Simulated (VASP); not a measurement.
Consider the following.

```
ZnO
1.0
    1.62990    -2.82306     0.00000
    1.62990     2.82306     0.00000
    0.00000     0.00000     5.25780
Zn O
2 2
Direct
  0.66667   0.33333   0.50116
  0.33333   0.66667   0.00116
  0.66667   0.33333   0.88084
  0.33333   0.66667   0.38084
```

Level of theory: PBE GGA with D4 dispersion, VASP's PBE PAW potentials (set 64) (plane waves; VASP 6.6.1). Run with 520 eV cut-off, 9×9×5 Γ-centred mesh, tetrahedra with Blöchl corrections, potentials Zn O.

The cores are frozen, which limits the accuracy of field gradients.

Give the principal components of the electric field gradient (V/Å²) and the asymmetry η at each nucleus.

```
atom   Vxx   Vyy   Vzz     η
----  ----  ----  ----  ----
Zn1   -2.7  -2.7   5.3  0.00
Zn2   -2.7  -2.7   5.3  0.00
O3     0.7   0.7  -1.4  0.01
O4     0.7   0.7  -1.4  0.01
```

The compound is ZnO in the wurtzite structure. It was relaxed first. Each nucleus lies on a threefold axis, so η is zero by symmetry; the 0.01 at oxygen is numerical noise.
